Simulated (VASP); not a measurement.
Write the native input for VASP 6.6.1 that does the following.

- Task: relaxation of cell and atoms
- Functional: PBEsol
- Potentials or basis: VASP PAW PBE potentials, release 64 (Li_sv, Zn)
- Cutoff: 600 eV
- k mesh: 5 × 5 × 5
- Occupations: fermi-dirac, width 0.05 eV
- Spin: no spin polarisation
- Further INCAR settings: ALGO = Normal; EDIFF = 1e-07; IBRION = 2; EDIFFG = -0.005; NSW = 60; ISIF = 3

The structure of Li3Zn lies in POSCAR:

```
Li3Zn
1.0
    4.0549600000      0.0000000000      0.0000000000
    0.0000000000      4.0549600000      0.0000000000
    0.0000000000      0.0000000000      4.0549600000
Li Zn
3 1
Direct
    0.5000000000      0.0000000000      0.0000000000
    0.0000000000      0.5000000000      0.0000000000
    0.0000000000      0.0000000000      0.5000000000
    0.5000000000      0.5000000000      0.5000000000
```

The cell was built by a generator and needn't be a form met in nature.

The input as run:

INCAR

```
SYSTEM = Li3Zn
ALGO = Normal
EDIFF = 1E-7
EDIFFG = -0.005
ENCUT = 600
GGA = PS
IBRION = 2
ISIF = 3
ISMEAR = -1
LASPH = .TRUE.
LCHARG = .FALSE.
LREAL = .FALSE.
LWAVE = .FALSE.
NELM = 60
NSW = 60
PREC = Accurate
SIGMA = 0.05
```

KPOINTS

```
k-points
0
G
  5 5 5
  0 0 0
```

Potentials or basis: VASP PAW PBE potentials, release 64 (Li_sv, Zn).

The run is started by

```console
$ cat potpaw_PBE.64/Li_sv/POTCAR potpaw_PBE.64/Zn/POTCAR > POTCAR
$ mpirun -np 1 vasp_std > vasp.out
```

Results of the run:

```yaml
Relaxed_volume: 16.12 Å³/atom
Relaxed_cell: a = 4.010 Å, b = 4.010 Å, c = 4.010 Å, α = 90.00°, β = 90.00°, γ = 90.00°
Space_group_after_relaxing_to_0.05_Å: Pm-3m (No. 221)
Energy_gained_by_relaxing: 1.3 meV/atom
Ionic_steps: 4
Pressure_after_relaxing: 0.0 GPa
Band_gap_on_the_k_mesh: none (metal or under the smearing width)
```

Caveat: the cutoff is under 1.25 times the usual one of these potentials, so pressure, stress and relaxed cells hold a basis-set (Pulay) error; the PAW data sets were made with another functional, which shifts forces and pressure a little.

Run time: 18 s on 1 thread of AMD EPYC 9R45 96-Core Processor (Zen 5), with other jobs on the host, peak memory 0.14 GiB.
